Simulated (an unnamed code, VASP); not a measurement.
**Y2C in VASP and in the unnamed code**

```
Y C
1.0
     3.52153    0.00000    0.00000
    -1.76077    3.04974    0.00000
     0.00000    0.00000   43.43623
Y C
4 2
Direct
  0.33333 0.66667 0.46006
  0.66667 0.33333 0.39811
  0.66667 0.33333 0.60189
  0.33333 0.66667 0.53994
  0.00000 0.00000 0.42755
  0.00000 0.00000 0.57245
```

Alike in both runs: functional PBE; dispersion D3(BJ); k mesh 15 × 15 × 1; occupations gaussian, width 0.1 eV; no spin polarisation.

The unnamed code relaxed the structure, and its values are those at the end. VASP's run is a single point on that final structure, the one shown.

|  | VASP | unnamed code |
| --- | --- | --- |
| version | VASP 6.6.1 | unnamed code |
| potentials or method | VASP PAW PBE potentials, release 64 (Y_sv, C) | scalar-relativistic, plane waves, PAW |
| plane-wave cutoff (eV) | 520 | 420 |
| valence electrons in the cell | 52 | 52 |

|  | VASP | unnamed code | unnamed code less VASP |
| --- | --- | --- | --- |
| gap on the k mesh at the Fermi level (eV) | none | none | - |
| rms of the force components (eV/Å) | 0.005 | 0.002 | -0.0031 |
| work function, face that differs most (eV) | 3.61 | 3.88 | +0.267 |

A gap of «none» marks a metal or a gap that the smearing closes. The functional is the same, so the differences come from potentials, cutoffs and numerics. The unnamed code warned: «stress_scf_threshold_loose».

Time and hardware:

|  | VASP | unnamed code |
| --- | --- | --- |
| wall time | not given | 198 s |
| run on | 1 core | 1 thread |
| processor | Intel Xeon Platinum 8488C (Sapphire Rapids) | not recorded |
| launch command | `mpirun -np 1 vasp_std > vasp.out` | `dft run input.yaml --threads 1 --pin off --max-ram 3072MiB --backend cpu --events-out ev --progress --plain --runs-dir out` |

Each run was timed once on a host shared with other jobs, which can slow it. The unnamed code's time covers its whole relaxation, of 7 steps. The unnamed code was a development build. These times show the scale of the cost.
